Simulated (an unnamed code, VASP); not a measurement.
**Cross-check of Os (free-standing square Os monolayer, spacing 2.74 A) between VASP and the unnamed code**

One calculation is typed for both programs; each brings its own data sets. How far apart do they land? The cell is taken from a series of runs on this material, whose earlier steps may have relaxed, scaled, displaced or heated it; both programs get it as it stands.

Main program and level: unnamed code; plane waves, with VASP 6.6.1 beside it; PBE, DFT+U.

## 1. Starting point

The cell holds 1 atom: 1 Os. Its edges and angles: a = 2.657 Å, b = 2.657 Å, c = 14.000 Å, α = 90.0°, β = 90.0°, γ = 90.0°. As first built, before any earlier steps moved the atoms or strained the cell (in the runner's words): model lattice. Vacuum lies along c.

## 2. VASP: single point, PBE, DFT+U

With cell and atoms fixed, the geometry can't cause a difference; cores, projectors, grids and the points listed under the comparison can.

Lines of VASP's logs that name or quote its potential files are left out.

INCAR

```
PREC = Accurate
ENCUT = 520
EDIFF = 1E-6
ISMEAR = -1
SIGMA = 0.05
LREAL = False
LASPH = True
NELM = 150
ALGO = Normal
ISIF = 2
LWAVE = False
LCHARG = False
ISPIN = 2
MAGMOM = 1
LORBIT = 11
LMAXMIX = 4
LDAU = True
LDAUTYPE = 2
LDAUL = 2
LDAUU = 1
LDAUJ = 0
LDAUPRINT = 1
GGA = PE
NBANDS = 14
```

POSCAR

```
Os
1.0
    2.6565285600      0.0000000000      0.0000000000
    0.0000000000      2.6565285600      0.0000000000
    0.0000000000      0.0000000000     14.0000000000
Os
1
Direct
    0.0000000000      0.0000000000      0.5000000000
```

KPOINTS

```
regular mesh
0
Gamma
  5 5 1
```

PAW data sets: Os (PBE family, release 64).

The run is started by

```console
$ mpirun -np 1 vasp_std > vasp.out
```

Numbers of over 12 decimals in the logs are rounded to 6 here.

The log of the run:

```text
[banner, memory and clock lines left out]
POSCAR found type information on POSCAR Os
 POSCAR found :  1 types and       1 ions
 LDA part: xc-table for (Slater+PW92), standard interpolation
 POSCAR, INCAR and KPOINTS ok, starting setup
 FFT: planning ... GRIDC
 FFT: planning ... GRID_SOFT
 FFT: planning ... GRID
 WAVECAR not read
 entering main loop
N       E                     dE             d eps       ncg     rms          rms(c)
DAV:   1     0.405533251035E+02    0.40553E+02   -0.26528E+03   336   0.396E+02
DAV:   2    -0.393712378763E+01   -0.44490E+02   -0.37403E+02   394   0.115E+02
DAV:   3    -0.716114219991E+01   -0.32240E+01   -0.31711E+01   438   0.280E+01
DAV:   4    -0.718953247868E+01   -0.28390E-01   -0.28351E-01   366   0.306E+00
DAV:   5    -0.718966459043E+01   -0.13211E-03   -0.13211E-03   444   0.199E-01    0.698E+00
DAV:   6    -0.685032505422E+01    0.33934E+00   -0.12562E+00   396   0.539E+00    0.274E+00
DAV:   7    -0.675268863980E+01    0.97636E-01   -0.32846E-01   360   0.222E+00    0.121E+00
DAV:   8    -0.679242598995E+01   -0.39737E-01   -0.16881E-02   378   0.672E-01    0.582E-01
DAV:   9    -0.684915420238E+01   -0.56728E-01   -0.17414E-02   360   0.486E-01    0.251E-01
DAV:  10    -0.686762469242E+01   -0.18470E-01   -0.19124E-03   354   0.174E-01    0.891E-02
DAV:  11    -0.686870802324E+01   -0.10833E-02   -0.63405E-05   360   0.399E-02    0.695E-02
DAV:  12    -0.686937838750E+01   -0.67036E-03   -0.11701E-04   366   0.409E-02    0.494E-02
DAV:  13    -0.687095696961E+01   -0.15786E-02   -0.39694E-04   336   0.682E-02    0.283E-02
DAV:  14    -0.687191236214E+01   -0.95539E-03   -0.94394E-05   366   0.346E-02    0.159E-02
DAV:  15    -0.687240927013E+01   -0.49691E-03   -0.61113E-05   360   0.257E-02    0.348E-03
DAV:  16    -0.687241242394E+01   -0.31538E-05   -0.89041E-07   348   0.608E-03    0.144E-03
DAV:  17    -0.687241469707E+01   -0.22731E-05   -0.23025E-07   336   0.259E-03    0.667E-04
DAV:  18    -0.687241623742E+01   -0.15404E-05   -0.12272E-07   366   0.170E-03    0.339E-04
DAV:  19    -0.687241718843E+01   -0.95101E-06   -0.16860E-08   348   0.775E-04
   1 F= -.68724172E+01 E0= -.68635918E+01  d E =-.176507E-01  mag=     1.3100
```

Parts of OUTCAR (step 2):

```text
 ion  position               nearest neighbor table
   1  0.000  0.000  0.500-

The overall configuration has the point symmetry D_4h.

----------------------------------------------------------------------------------------

  volume of cell :      98.8000

  direct lattice vectors                    reciprocal lattice vectors
     2.656528560  0.000000000  0.000000000     0.376431112  0.000000000  0.000000000
     0.000000000  2.656528560  0.000000000     0.000000000  0.376431112  0.000000000
     0.000000000  0.000000000 14.000000000     0.000000000  0.000000000  0.071428571

 Following reciprocal coordinates:
            Coordinates               Weight
  0.000000  0.000000  0.000000      1.000000
  0.200000  0.000000  0.000000      4.000000
  0.400000  0.000000  0.000000      4.000000
  0.200000  0.200000  0.000000      4.000000
  0.400000  0.200000  0.000000      8.000000
  0.400000  0.400000  0.000000      4.000000
   k-points           NKPTS =      6   k-points in BZ     NKDIM =      6   number of bands    NBANDS=     14
   number of dos      NEDOS =    301   number of ions     NIONS =      1
   total plane-waves  NPLWV =  43200
   dimension x,y,z NGX =    20 NGY =   20 NGZ =  108
   dimension x,y,z NGXF=    40 NGYF=   40 NGZF=  216
   ions per type =               1
   NGX,Y,Z   is equivalent  to a cutoff of  12.52, 12.52, 12.82 a.u.
   NGXF,Y,Z  is equivalent  to a cutoff of  25.03, 25.03, 25.65 a.u.
 SYSTEM =  unknown system
   PREC   = accura    normal or accurate (medium, high low for compatibility)
   ISTART =      0    job   : 0-new  1-cont  2-samecut
[...]
number of electron       8.0000000 magnetization       1.3098824

 Free energy of the ion-electron system (eV)
  ---------------------------------------------------
  PAW double counting   =       507.98777837     -456.31455134
  entropy T*S    EENTRO =        -0.01765075
  ext. energy  EPLUGINS =         0.00000000
  ---------------------------------------------------
  free energy    TOTEN  =        -6.87241719 eV

  energy without entropy =       -6.85476644  energy(sigma->0) =       -6.86359182

 E-fermi :  -3.3640

 val. band max:       -3.4427710806   @ k =   0.4000   0.0000   0.0000
 cond. band min:      -3.3298701765   @ k =   0.4000   0.0000   0.0000
 fundamental gap:      0.1129009041
 Fermi energy:        -3.3640205056

 spin component 1

 k-point     1 :       0.0000    0.0000    0.0000
  band No.  band energies     occupation
      1     -10.2583      1.00000
      2      -8.3967      1.00000
      3      -6.0043      1.00000
      4      -3.1399      0.01118
      5      -3.1399      0.01118
      6      -2.3537      0.00000
      7      -2.0533      0.00000
      8       1.7343      0.00000
      9       2.7323      0.00000
     10       3.3178      0.00000
     11       6.1077      0.00000
     12       7.2192      0.00000
     13      11.1258      0.00000
     14      12.6942      0.00000

 k-point     2 :       0.2000    0.0000    0.0000
  band No.  band energies     occupation
      1      -9.2491      1.00000
      2      -7.2292      1.00000
      3      -5.6213      1.00000
      4      -5.1439      1.00000
      5      -3.0350      0.00138
      6      -3.0106      0.00085
      7      -0.4875      0.00000
      8       2.5459      0.00000
      9       3.7042      0.00000
     10       4.1012      0.00000
     11       7.0970      0.00000
     12       7.9054      0.00000
     13       8.9359      0.00000
     14      12.1066      0.00000

 k-point     3 :       0.4000    0.0000    0.0000
  band No.  band energies     occupation
      1      -8.2672      1.00000
      2      -6.7525      1.00000
      3      -4.8650      1.00000
      4      -4.3306      1.00000
      5      -3.3299      0.33559
      6      -2.7936      0.00001
      7       1.9578      0.00000
      8       3.7928      0.00000
      9       4.9639      0.00000
     10       6.0514      0.00000
     11       6.4359      0.00000
     12       7.8693      0.00000
     13       9.0452      0.00000
     14       9.8603      0.00000

 k-point     4 :       0.2000    0.2000    0.0000
  band No.  band energies     occupation
      1      -7.8142      1.00000
      2      -6.5870      1.00000
      3      -5.2945      1.00000
      4      -5.2458      1.00000
      5      -4.2835      1.00000
      6      -3.9939      1.00000
      7       0.9360      0.00000
      8       3.3612      0.00000
      9       4.6931      0.00000
     10       4.8948      0.00000
     11       8.1336      0.00000
     12       8.6144      0.00000
     13      10.3963      0.00000
     14      10.6634      0.00000

 k-point     5 :       0.4000    0.2000    0.0000
  band No.  band energies     occupation
      1      -6.8360      1.00000
      2      -6.4632      1.00000
      3      -5.9933      1.00000
      4      -4.5390      1.00000
      5      -4.2678      1.00000
      6      -1.6866      0.00000
      7       3.4010      0.00000
      8       4.7168      0.00000
      9       5.8059      0.00000
     10       7.0873      0.00000
     11       7.2863      0.00000
     12       8.4420      0.00000
     13      10.0215      0.00000
     14      10.7885      0.00000

 k-point     6 :       0.4000    0.4000    0.0000
  band No.  band energies     occupation
      1      -8.3283      1.00000
      2      -6.0077      1.00000
      3      -5.8037      1.00000
      4      -4.1467      1.00000
      5      -1.8277      0.00000
      6       0.3477      0.00000
      7       5.3096      0.00000
      8       5.9948      0.00000
      9       8.1821      0.00000
     10       8.6404      0.00000
     11       9.0046      0.00000
     12       9.8237      0.00000
     13       9.8438      0.00000
     14      11.5887      0.00000
 Fermi energy:        -3.3640205056

 spin component 2

------------------------ aborting loop because EDIFF is reached ----------------------------------------

  FORCE on cell =-STRESS in cart. coord.  units (eV):
  Direction    XX          YY          ZZ          XY          YZ          ZX
  --------------------------------------------------------------------------------------
  augment    16.11887    16.11887    17.57320    -0.00000    -0.00000    -0.00000
  -------------------------------------------------------------------------------------
  Total       -5.9548025     -5.9548025     -0.0104098      0.0000000      0.0000000      0.0000000
  in kB      -96.5652641    -96.5652641     -0.1688088      0.0000000      0.0000000      0.0000000
  external PRESSURE =     -64.4331123 kB  Pullay stress =       0.0000000 kB

 VOLUME and BASIS-vectors are now :
 -----------------------------------------------------------------------------
  energy-cutoff  :      520.00
  volume of cell :       98.80
      direct lattice vectors                 reciprocal lattice vectors
     2.656528560  0.000000000  0.000000000     0.376431112  0.000000000  0.000000000
     0.000000000  2.656528560  0.000000000     0.000000000  0.376431112  0.000000000
     0.000000000  0.000000000 14.000000000     0.000000000  0.000000000  0.071428571

 POSITION                                       TOTAL-FORCE (eV/Angst)
 -----------------------------------------------------------------------------------
      0.00000      0.00000      7.00000         0.000000      0.000000      0.000000
 -----------------------------------------------------------------------------------
    total drift:                                0.000000      0.000000      0.000000

  FREE ENERGIE OF THE ION-ELECTRON SYSTEM (eV)
  ---------------------------------------------------
  free  energy   TOTEN  =        -6.8724171884 eV

  energy  without entropy=       -6.8547664431  energy(sigma->0) =       -6.86359182

 total charge
# of ion       s       p       d       tot
------------------------------------------
    1        0.652   0.277   5.852   6.781

 magnetization (x)
# of ion       s       p       d       tot
------------------------------------------
    1        0.056  -0.000   1.230   1.286

[... 6 further parts left out ...]
```

A U on the itinerant d states of such a compound is hard to justify; it moves the bands at the Fermi level and favours large moments.

(Part 1 of 2 ends here.)

[Lines on the potential files, build, host, timing and source positions are cut from VASP's logs without a mark.]

[Logs are printed without paths, hosts, clocks, repeated set-up lines and the standing remarks that a program may print on its own settings, such as how far it seeks lower states.]

[Hosts, paths, dates, database ids (printed as entryN), source tags and the programs' standing remarks are cut or masked in the printed files.]

[VASP runs that did not converge can be left out without a line of their own.]
